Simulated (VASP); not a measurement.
Method: AM05 GGA, VASP's PBE PAW potentials (set 64) (plane waves; VASP).

The input files of a VASP run:

INCAR:
```
# general
SYSTEM  =  K2S
PREC    =  Accurate
ENCUT   =  520   # plane-wave cut-off (eV)
LREAL   =  F   # projection in real space or not
LASPH   =  T

# electronic loop
EDIFF   =  1E-6   # SCF stop (eV)
NELM    =  100
ALGO    =  Normal   # blocked Davidson

# smearing
ISMEAR  =  0
SIGMA   =  0.05   # width (eV)

# functional
GGA     =  AM   # AM05

# ions
IBRION  =  2   # conjugate gradients
NSW     =  60   # most ionic steps
ISIF    =  3   # ions, shape and volume
EDIFFG  =  -0.02

# output
LWAVE   =  F
LCHARG  =  F
```

File POSCAR:
```
K2S
1
    0.0000000000     3.7050000000     3.7050000000
    3.7050000000     0.0000000000     3.7050000000
    3.7050000000     3.7050000000     0.0000000000
K S
2 1
Direct
  0.2500000000   0.2500000000   0.2500000000
  0.7500000000   0.7500000000   0.7500000000
  0.0000000000   0.0000000000   0.0000000000
```

### KPOINTS
```
K-points
0
gamma
  5 5 5
0 0 0
```

POTCAR, in this order: K_sv S (PBE.64 set). Program: vasp_std.

### Question
Estimate the energy per atom (σ→0).

### Answer

| Item | Result |
|---|---|
| energy per atom (σ→0) | -3.110 eV/atom |

File OSZICAR:
```
...
DAV:  10    -0.932753764517E+01   -0.76358E-02   -0.11186E-02   336   0.481E-01    0.153E-01
DAV:  11    -0.932836743242E+01   -0.82979E-03   -0.25062E-03   440   0.178E-01    0.771E-02
DAV:  12    -0.932889883974E+01   -0.53141E-03   -0.16584E-03   344   0.143E-01    0.570E-02
DAV:  13    -0.932890258355E+01   -0.37438E-05   -0.55531E-05   448   0.278E-02    0.830E-03
DAV:  14    -0.932890595980E+01   -0.33762E-05   -0.86913E-06   280   0.124E-02    0.607E-03
DAV:  15    -0.932890757840E+01   -0.16186E-05   -0.26759E-06   304   0.814E-03    0.229E-03
DAV:  16    -0.932890776654E+01   -0.18814E-06   -0.25114E-07   304   0.276E-03
   1 F= -.93289078E+01 E0= -.93289078E+01  d E =-.932891E+01
```

The compound is K2S in the antifluorite structure. The cell was free to relax at this level, but the starting structure already met the stopping criterion, so the run ended after one ionic step with the cell unchanged.
